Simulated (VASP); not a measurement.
OSZICAR of a VASP run on a Be atom, restarted from the orbitals of an earlier run (WAVECAR):

### OSZICAR
```
       N       E                     dE             d eps       ncg     rms           ort
SDA:   1    -0.384788897764E-01   -0.38479E-01    0.00000E+00     5   0.135E-05   0.000E+00
SDA:   2    -0.384791960854E-01   -0.30631E-06   -0.29811E-06     5   0.136E-06   0.390E-06
   1 F= -.38479196E-01 E0= -.38479196E-01  d E =-.217588E-12  mag=     0.0000
```

**Question.** Which electronic solver shows in the log?

**Answer.** It is steepest descent (the opening step of the all-band solvers). The INCAR had ALGO = All.

**Question.** How was spin treated?

**Answer.** Collinear spin (ISPIN = 2): the summary line carries one mag value, 0.00 μB in the cell.

**Question.** Can the final energy be trusted as converged?

**Answer.** The calculation finished and met its thresholds. It stopped with EDIFF = 1E-6, NELM = 200 (PBE GGA, plane waves, VASP's PBE PAW potentials (set 64)).

The cell is a free atom in a box. The total moment is held at zero (NUPDOWN = 0), which fits beryllium's ground state, a closed-shell singlet.
